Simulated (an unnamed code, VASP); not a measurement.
**Cross-check of TiC (wurtzite type (invented)) between VASP and the unnamed code**

One calculation is typed for both programs; each brings its own data sets. How far apart do they land? The cell is generated by rule, not measured, and may not be a known phase. Of the first pair: The two relaxations start from unlike cells of this crystal (the structure described is the unnamed code's start), so only their ends are compared.

Method: plane waves, with VASP 6.6.1 beside it; LDA, in the unnamed code.

## (1) Set-up

Symmetry: P6_3mc, No. 186, hexagonal system. Conventional cell: a = 3.903 Å, b = 3.903 Å, c = 6.373 Å, α = 90.00°, β = 90.00°, γ = 120.00°. Nearest to Ti lie 4 C at 2.39 Å. Nearest to C lie 4 Ti at 2.39 Å. Farther neighbours are not listed.

## (2) VASP: relaxation of cell and atoms, LDA, pair 1

The relaxed volume is the usual yardstick between codes: in a stiff, nearly cubic crystal its relative difference is about their pressure difference at one cell divided by the bulk modulus.

Lines of VASP's logs that name or quote its potential files are left out.

Input file INCAR:

```
SYSTEM = TiC
PREC = Accurate
ENCUT = 600
EDIFF = 1E-07
NELM = 120
ISMEAR = 0
SIGMA = 0.1
LREAL = .FALSE.
ALGO = Normal
GGA = CA
NBANDS = 22
LASPH = .TRUE.
LORBIT = 11
LWAVE = .FALSE.
LCHARG = .FALSE.
ISIF = 3
IBRION = 2
NSW = 80
EDIFFG = -0.005
GGA_COMPAT = .FALSE.
NELMIN = 4
KPAR = 2
```

Input file POSCAR:

```
TiC
1.0
    3.5540039775      0.0000000000      0.0000000000
   -1.7770019888      3.0778577426      0.0000000000
    0.0000000000      0.0000000000      4.2300866980
Ti C
2 2
Direct
    0.3333333826      0.6666667653      0.9413381905
    0.6666666174      0.3333332347      0.4413381905
    0.3333333826      0.6666667653      0.4336618095
    0.6666666174      0.3333332347      0.9336618095
```

Input file KPOINTS:

```
Automatic mesh
0
Gamma
6 6 4
0 0 0
```

The projector-augmented-wave data sets are Ti_sv and C (LDA family, release 64).

Command:

```console
mpirun -np 2 vasp_std
```

Numbers of over 12 decimals in the logs are rounded to 6 here.

What it wrote:

```text
[banner, memory and clock lines left out]
running    2 mpi-ranks, on    1 nodes
 distrk:  each k-point on    1 cores,    2 groups
 distr:  one band on    1 cores,    1 groups

 POSCAR found type information on POSCAR TiC
 POSCAR found :  2 types and       4 ions
 LDA part: xc-table for (Slater(with rela. corr.)+CA(PZ))
 , standard interpolation
 POSCAR, INCAR and KPOINTS ok, starting setup
 FFT: planning ... GRIDC
 FFT: planning ... GRID_SOFT
 FFT: planning ... GRID
 WAVECAR not read
 entering main loop
       N       E                     dE             d eps       ncg     rms          rms(c)
DAV:   1     0.385612227575E+03    0.38561E+03   -0.18082E+04   924   0.192E+03
DAV:   2     0.211400191781E+01   -0.38350E+03   -0.36922E+03   936   0.529E+02
DAV:   3    -0.482567560634E+02   -0.50371E+02   -0.48741E+02  1588   0.157E+02
DAV:   4    -0.514255398177E+02   -0.31688E+01   -0.31604E+01  1298   0.393E+01
DAV:   5    -0.515806987702E+02   -0.15516E+00   -0.15514E+00  1284   0.699E+00    0.266E+01
DAV:   6    -0.407895321810E+02    0.10791E+02   -0.93432E+01  1224   0.778E+01    0.937E+00
DAV:   7    -0.398130291364E+02    0.97650E+00   -0.13224E+01  1214   0.301E+01    0.619E+00
DAV:   8    -0.397798472076E+02    0.33182E-01   -0.45689E-01  1262   0.628E+00    0.228E+00
DAV:   9    -0.397922934140E+02   -0.12446E-01   -0.98503E-02  1208   0.215E+00    0.700E-01
DAV:  10    -0.397944782824E+02   -0.21849E-02   -0.72647E-02  1258   0.288E+00    0.439E-01
DAV:  11    -0.397911259493E+02    0.33523E-02   -0.23728E-02  1284   0.145E+00    0.870E-02
DAV:  12    -0.397911103103E+02    0.15639E-04   -0.68385E-04  1360   0.224E-01    0.521E-02
DAV:  13    -0.397910898169E+02    0.20493E-04   -0.17110E-04  1292   0.858E-02    0.122E-02
DAV:  14    -0.397910870811E+02    0.27358E-05   -0.25904E-05  1260   0.604E-02    0.956E-03
DAV:  15    -0.397910860313E+02    0.10498E-05   -0.10495E-05  1340   0.252E-02    0.326E-03
DAV:  16    -0.397910859062E+02    0.12514E-06   -0.56339E-07  1090   0.592E-03    0.178E-03
DAV:  17    -0.397910858964E+02    0.97671E-08   -0.13349E-07   780   0.311E-03
   1 F= -.39791086E+02 E0= -.39787598E+02  d E =-.397911E+02
 curvature:   0.00 expect dE= 0.000E+00 dE for cont linesearch  0.000E+00
 trial: gam= 0.00000 g(F)=  0.697E-06 g(S)=  0.207E-04 ort = 0.000E+00 (trialstep = 0.100E+01)
 search vector abs. value=  0.214E-04
 bond charge predicted
       N       E                     dE             d eps       ncg     rms          rms(c)
DAV:   1    -0.397912436920E+02   -0.15779E-03   -0.48610E-03  1230   0.916E-01    0.118E-01
DAV:   2    -0.397911070127E+02    0.13668E-03   -0.86464E-04  1246   0.329E-01    0.407E-02
DAV:   3    -0.397910801079E+02    0.26905E-04   -0.15210E-04  1446   0.764E-02    0.151E-02
DAV:   4    -0.397910788012E+02    0.13067E-05   -0.40322E-05  1478   0.521E-02    0.106E-02
DAV:   5    -0.397910816614E+02   -0.28602E-05   -0.74823E-06  1182   0.260E-02    0.258E-03
DAV:   6    -0.397910824470E+02   -0.78569E-06   -0.38575E-06  1446   0.131E-02    0.356E-03
DAV:   7    -0.397910825189E+02   -0.71873E-07   -0.44579E-07   960   0.651E-03
   2 F= -.39791083E+02 E0= -.39787594E+02  d E =0.337753E-05
 trial-energy change:    0.000003  1 .order    0.000002   -0.000021    0.000026
 step:   0.4203(harm=  0.4486)  dis= 0.00004  next Energy=   -39.791090 (dE=-0.443E-05)
 bond charge predicted
       N       E                     dE             d eps       ncg     rms          rms(c)
DAV:   1    -0.397911447780E+02   -0.62331E-04   -0.16393E-03  1200   0.531E-01    0.686E-02
DAV:   2    -0.397910986081E+02    0.46170E-04   -0.29307E-04  1224   0.191E-01    0.237E-02
DAV:   3    -0.397910894872E+02    0.91209E-05   -0.51696E-05  1438   0.446E-02    0.878E-03
DAV:   4    -0.397910890229E+02    0.46427E-06   -0.13586E-05  1466   0.303E-02    0.612E-03
DAV:   5    -0.397910899881E+02   -0.96523E-06   -0.25294E-06  1158   0.151E-02    0.149E-03
DAV:   6    -0.397910902459E+02   -0.25778E-06   -0.12879E-06  1434   0.757E-03    0.206E-03
DAV:   7    -0.397910902716E+02   -0.25636E-07   -0.14716E-07   748   0.380E-03
   3 F= -.39791090E+02 E0= -.39787602E+02  d E =-.437512E-05
 curvature:  -0.22 expect dE=-0.165E-06 dE for cont linesearch -0.329E-08
 trial: gam= 0.00833 g(F)=  0.145E-06 g(S)=  0.594E-06 ort = 0.561E-06 (trialstep = 0.884E+00)
 search vector abs. value=  0.750E-06
 reached required accuracy - stopping structural energy minimisation
```

Parts of OUTCAR (step 2):

```text
ion  position               nearest neighbor table
   1  0.333  0.667  0.941-   4 2.05   4 2.05   4 2.05   3 2.08   3 2.15
   2  0.667  0.333  0.441-   3 2.05   3 2.05   3 2.05   4 2.08   4 2.15
   3  0.333  0.667  0.434-   2 2.05   2 2.05   2 2.05   1 2.08   1 2.15
   4  0.667  0.333  0.934-   1 2.05   1 2.05   1 2.05   2 2.08   2 2.15

  LATTYP: Found a hexagonal cell.
 ALAT       =     3.5540039775
 C/A-ratio  =     1.1902312785

 Subroutine GETGRP returns: Found 12 space group operations
 (whereof  6 operations were pure point group operations)

The static configuration has the point symmetry C_3v.
 The point group associated with its full space group is C_6v.

 Found     21 irreducible k-points:

   k-points           NKPTS =     21   k-points in BZ     NKDIM =     21   number of bands    NBANDS=     22

   dimension x,y,z NGX =    28 NGY =   28 NGZ =   36
   dimension x,y,z NGXF=    56 NGYF=   56 NGZF=   72

   ENCUT  =  600.0 eV  44.10 Ry    6.64 a.u.   7.10  7.10  8.45*2*pi/ulx,y,z

   NELECT =      32.0000    total number of electrons

 k-points in reciprocal lattice and weights: Automatic mesh
   0.00000000  0.00000000  0.00000000       0.007
   0.16666667  0.00000000  0.00000000       0.042
   0.33333333  0.00000000  0.00000000       0.042
   0.50000000  0.00000000  0.00000000       0.021
   0.16666667  0.16666667  0.00000000       0.042
   0.33333333  0.16666667  0.00000000       0.083
   0.33333333  0.33333333  0.00000000       0.014
   0.00000000  0.00000000  0.25000000       0.014
   0.16666667  0.00000000  0.25000000       0.083
[...]
0.33333333  0.16666667  0.50000000       0.083
   0.33333333  0.33333333  0.50000000       0.014

 average (electrostatic) potential at core
       1 -72.8195       2 -72.8195       3 -50.2099       4 -50.2099

 E-fermi :   7.3229

 k-point     1 :       0.0000    0.0000    0.0000
  band No.  band energies     occupation
    ...
     11       4.7225      2.00000
     12       4.7225      2.00000
     13       4.7550      2.00000
     14       4.7550      2.00000
     15       5.0018      2.00000
     16       8.1146      0.00000
     17       8.1146      0.00000
     18       9.1007      0.00000
     19       9.7074      0.00000
     20      10.4755      0.00000
    ...

 k-point     2 :       0.1667    0.0000    0.0000
  band No.  band energies     occupation
    ...
     12       4.8483      2.00000
     13       4.8663      2.00000
     14       5.0010      2.00000
     15       5.2625      2.00000
     16       7.3089      1.15621
     17       7.8811      0.00000
     18       9.5658      0.00000
     19      10.2505      0.00000
     20      10.6883      0.00000
     21      10.8423      0.00000
    ...

 k-point     3 :       0.3333    0.0000    0.0000
  band No.  band energies     occupation
    ...
     12       5.0710      2.00000
     13       5.3270      2.00000
     14       5.4226      2.00000
     15       6.2593      2.00000
     16       6.3578      2.00000
     17       7.5155      0.00645
     18       9.5756      0.00000
     19      10.6053      0.00000
     20      11.0171      0.00000
     21      11.0408      0.00000
    ...

  Total        0.0047109      0.0047109     -0.0022087     -0.0000000     -0.0000000      0.0000000
  in kB        0.1631608      0.1631608     -0.0764984     -0.0000000     -0.0000000      0.0000000
  external PRESSURE =       0.0832744 kB  Pullay stress =       0.0000000 kB

  energy-cutoff  :      600.00
  volume of cell :       46.26
      direct lattice vectors                 reciprocal lattice vectors
     3.553872894  0.000000000  0.000000000     0.281383164  0.162456645 -0.000000000
    -1.776936447  3.077744221  0.000000000    -0.000000000  0.324913290 -0.000000000
     0.000000000  0.000000000  4.229225772     0.000000000  0.000000000  0.236449897

 POSITION                                       TOTAL-FORCE (eV/Angst)
 -----------------------------------------------------------------------------------
     -0.00000      2.05183      3.98117         0.000000      0.000000      0.000867
      1.77694      1.02591      1.86656         0.000000      0.000000      0.000867
     -0.00000      2.05183      1.83402        -0.000000     -0.000000     -0.000867
      1.77694      1.02591      3.94863        -0.000000      0.000000     -0.000867
 -----------------------------------------------------------------------------------
    total drift:                               -0.000000     -0.000000     -0.000215

  FREE ENERGIE OF THE ION-ELECTRON SYSTEM (eV)
  ---------------------------------------------------
  free  energy   TOTEN  =       -39.7910902716 eV

  energy  without entropy=      -39.7841142138  energy(sigma->0) =      -39.78760224

 reached required accuracy - stopping structural energy minimisation

 total charge
# of ion       s       p       d       tot
------------------------------------------
    1        2.228   6.257   2.026  10.511
    2        2.228   6.257   2.026  10.511
    3        0.898   1.538   0.000   2.437
    4        0.898   1.538   0.000   2.437
--------------------------------------------------
tot          6.254  15.590   4.051  25.895

[... 3 further parts left out ...]
```

## (3) the unnamed code: relaxation of cell and atoms, LDA, pair 1

The unnamed code runs on its default PAW (the set named soft_2) files.

Its own start cell and the same functional (in two slightly different forms), mesh and smearing now go to the unnamed code, which takes its cutoff from its data sets.

Input file input.yaml:

```yaml
crystal:
  lattice:
    - [3.902852, 0.0, 0.0]
    - [-1.951426, 3.379969, 0.0]
    - [0.0, 0.0, 6.37336]
  atoms:
    - { symbol: Ti, position: [0.333333, 0.666667, 0.0] }
    - { symbol: Ti, position: [0.666667, 0.333333, 0.5] }
    - { symbol: C, position: [0.333333, 0.666667, 0.375] }
    - { symbol: C, position: [0.666667, 0.333333, 0.875] }
kpoints:
  mp_grid: { grid: [6, 6, 4] }
hamiltonian:
  xc: lda
scf:
  occupations: { method: gaussian, width: 0.1 }
output:
  forces: true
  stress: true
  eigenvalues: true
relax:
  adjacent_minimum: "off"
  f_tol: 0.05
  max_steps: 80
  cell: { stress_tol: 0.5 }
```

Command:

```console
dft run input.yaml --threads 2 --pin off --max-ram 5120MiB --backend cpu --events-out ev --progress --plain --runs-dir out
```

What it wrote:

```text
Warning: the atoms were moved onto the symmetric positions of the space group found under crystal.symmetry.tolerance 1.0e-5 (fractional; no operation is sought that the atoms, as they stand in a round, miss by more than twice it, and no atom is moved by as much as it), and the run uses the moved positions. Before a round's move an operation carried an atom to 3.90e-6 Å from where it should land, the largest such dist [...]
The last accepted step is kept in <dir> (removed where the run ends without a failure and the disk answers)
Engine: dft, aarch64-unknown-linux-gnu
Pseudopotentials: kind: paw
Pseudopotential: Ti, paw, valence charge 12, recommended cutoff 420 eV (normal), Ti.paw
Pseudopotential: C, paw, valence charge 4, recommended cutoff 420 eV (normal), C.paw
Functional definition: SPW92
  exchange = slater_x
  correlation = pw_c
Crystal: 4 atoms, lattice volume = 84.074 Å³
Basis set: ecut = 420 eV, 1665 PW (Γ)
Bands: 20, of which v1, the nominal top of the filled ones, is band 16 counted from 1 (15 counted from 0)
Symmetry: 12 space group operations
Space group: P63mc (ITA 186), of the structure as read, at distance tolerance 4.4e-5 Å
k-points: 21 of 144 (time reversal used)
Non-local potential: Ti, projectors of the file, l = 0: 3, l = 1: 2, l = 2: 3, l = 3: 1
Non-local potential: C, projectors of the file, l = 0: 2, l = 1: 2, l = 2: 1
PAW form: soft (Blöchl's): semilocal exchange-correlation on the pseudo side does not see the compensation charge
PAW frozen core: Ti, regenerated for the run's functional, and the local potential with it (the file was generated under x = pbe(κ = 0.804, μ = 0.219515), c = pbe(β = 0.066725))
PAW frozen core: C, regenerated for the run's functional, and the local potential with it (the file was generated under x = pbe(κ = 0.804, μ = 0.219515), c = pbe(β = 0.066725))
PAW one-centre angular grid: Ti, 590 points (default); XC on 64 Gauss nodes
PAW one-centre angular grid: C, 110 points (default); XC on 64 Gauss nodes
Initial density: superposition of atomic densities (neutral atoms: chi_scale 0, normalization atom), corrected by the library's trained network
Initial wavefunctions: pseudopotential atomic-orbital guess
[...]
SCF 11 converged in 6 iterations: F = -5389.073837 eV  dr2 = 4.70e-9
relax step  11: F+E_penalty+E_count = -5389.07383676 eV  Δ(F+E_penalty+E_count) = +1.135e-3 eV  max|allowed force component| = 4.438e-2 eV/Å  Δτ_max = 0.0141 Å  P = +0.623 GPa  Ω = 46.048 Å³  energy of the carried Pulay correction = +5.340e-2 eV  (6 SCF iters, dr2 threshold 4.00e-7 eV, rejected (line search))
[...]
relax step  12: F+E_penalty+E_count = -5389.07559978 eV  Δ(F+E_penalty+E_count) = -6.280e-4 eV  max|allowed force component| = 1.381e-2 eV/Å  Δτ_max = 0.0037 Å  P = -0.040 GPa  Ω = 46.228 Å³  energy of the carried Pulay correction = +5.307e-2 eV  (6 SCF iters, accepted)
[...]
relax step  13: F+E_penalty+E_count = -5389.07565294 eV  Δ(F+E_penalty+E_count) = -5.316e-5 eV  max|allowed force component| = 1.651e-3 eV/Å  Δτ_max = 0.0023 Å  P = -0.022 GPa  Ω = 46.226 Å³  energy of the carried Pulay correction = +5.308e-2 eV  (6 SCF iters, accepted)
[...]
relax step  14: F+E_penalty+E_count = -5389.06619589 eV  Δ(F+E_penalty+E_count) = +9.457e-3 eV  max|allowed force component| = 1.610e-3 eV/Å  Δτ_max = 0.0000 Å  P = -0.293 GPa  Ω = 46.226 Å³  stress off target by 3.04e-1 GPa  SCF on the basis re-selected at this cell (its energy is not comparable with the rows above)  (6 SCF iters)
basis re-selected at this cell: Δ(F+E_penalty+E_count) = +9.457e-3 eV, ΔP = -0.271 GPa vs the last step (what re-selecting the basis moved, of the pressure what is left beyond the Pulay correction that the steps carried, after the strain that the cell walked since its last selection, with what the two solves' SCF thresholds leave and, on support functions, any second-order correction that the steps lacked; it is no measure of the basis error at this ecutwfc). The dense FFT grid was sized anew with the basis: this SCF ran on 24×24×30 points, the steps before it on 27×27×45, so part of this shift can come from that change (see relax.cell in the input reference). [rest of the remark cut]
SCF converged after 6 iterations
Free energy (F): -5389.066196 eV
Harris-Foulkes:  -5389.066196 eV  (|F-HF|=5.46e-12)
Internal energy: -5389.059299 eV  (E = F + TS)
E sigma→0 (E₀):  -5389.062748 eV
Entropy (-TS):   -0.006897 eV (-1.724 meV/atom)
Fermi energy:    11.872356 eV
--- Per-component energies (eV) ---
  E_band       = -295.280802
  E_kinetic    = 727.044049
  E_local      = -1925.817447  (includes V_loc(G=0)·N_el)
  E_nonlocal   = 75.508656
  E_hartree    = 774.595675
  E_xc         = -292.008905
  E_vxc        = -366.184604  (∫ρ·V_xc dr)
  E_paw        = -2179.148410  (= ΣΔE_a)
  E_vpaw       = -355.022881  (= ΣTr[D̂ρ^β])
  E_aug_tail   = 0.000203  (compensation charges beyond the density's cutoff)
  E_ewald      = -2570.010686
  E_core_change = 0.777566  (= ΣΔE_core)
  E_smearing   = -0.006897  (= −TS)
  E_closure    = 0.000000  (closes the sum)
  Σ components = -5389.066196   (vs F -5389.066196, Δ=0.00e0)
--- Forces (eV/Å), atoms counted from 1 ---
  atom   1  Ti    -0.00000000    -0.00000000     0.00160962
  atom   2  Ti    -0.00000000     0.00000000     0.00160962
  atom   3  C      0.00000000    -0.00000000    -0.00160940
  atom   4  C      0.00000000     0.00000000    -0.00160940
  max |Σ_I F_I| component: 4.33e-7 eV/Å
--- Stress (GPa, compression-positive) ---
       -0.287153      -0.000000      -0.000000
       -0.000000      -0.287153       0.000000
       -0.000000      -0.000000      -0.303526
  P = ⅓ Tr σ = -0.2926 GPa (-2.926 kbar)
--- Band table (eV; the first three rows and the last of 21) ---
  k-point 0: bands = [... 12 lower, 9.3001, 9.3001, 9.5423, 12.6665, 12.6665, 13.6477, 14.2585, 15.0343]
  k-point 1: bands = [... 12 lower, 9.0264, 9.0583, 9.0583, 11.0304, 13.4477, 13.4477, 15.1832, 15.1832]
  k-point 2: bands = [... 12 lower, 8.8401, 8.8401, 8.9339, 8.9339, 14.7294, 14.7294, 14.7294, 14.7294]
  k-point 20: bands = [... 12 lower, 9.3065, 9.3065, 10.1970, 10.1970, 12.8613, 12.8613, 15.4466, 15.4466]
--- Relaxed structure (13 steps of the walk, 11 accepted, 1 SCFs on fresh bases) ---
  F+E_penalty+E_count = -5389.06619589 eV   max|allowed force component| = 1.610e-3 eV/Å   (the final SCF, on the basis selected at the relaxed cell)
  cell:  # Å, volume = 46.2256 Å³
    - [3.553173, 0, -3.157171489171561e-16]
    - [-1.776586, 3.077138, 1.5785857445857804e-16]
    - [-5.155663197155605e-16, 0, 4.227846]
  atoms:
    - { symbol: Ti, position: [0.333333, 0.666667, -0.058579] }
    - { symbol: Ti, position: [0.666667, 0.333333, 0.441421] }
    - { symbol: C, position: [0.333333, 0.666667, 0.433579] }
    - { symbol: C, position: [0.666667, 0.333333, 0.933579] }
```

Wall time 23 s (2 threads of Arm Neoverse V2, shared host).

In the SCF lines HF is the Harris–Foulkes energy and dr2 the Hartree energy of the density residual, in eV; the loop may stop once dr2 is under the threshold and the program's other checks hold. Hψ counts applications of the Hamiltonian.

## (4) Comparison

Known differences besides the potentials themselves: the two LDA forms differ slightly; the cutoff is 420 eV in the unnamed code and 600 eV in VASP; VASP's log shows a relativistic correction to its local exchange, the unnamed code's none; the unnamed code adds a Pulay correction to the stress that steers its cell, VASP none. Total energies have different zeros and are not compared.

Compared:

```csv
quantity,unnamed code,VASP,difference
volume (Å³),46.23,46.26,-0.07 %
"edge a after relaxation, in the typed setting (Å)",3.553,3.554,-0.02 %
"edge c after relaxation, in the typed setting (Å)",4.228,4.229,-0.03 %
```

(Continued in part 2 of 2.)

[Lines on the potential files, build, host, timing and source positions are cut from VASP's logs without a mark.]

[Logs are printed without paths, hosts, clocks, repeated set-up lines and the standing remarks that a program may print on its own settings, such as how far it seeks lower states.]

[Hosts, paths, dates, database ids (printed as entryN), source tags and the programs' standing remarks are cut or masked in the printed files.]

[VASP runs that did not converge can be left out without a line of their own.]
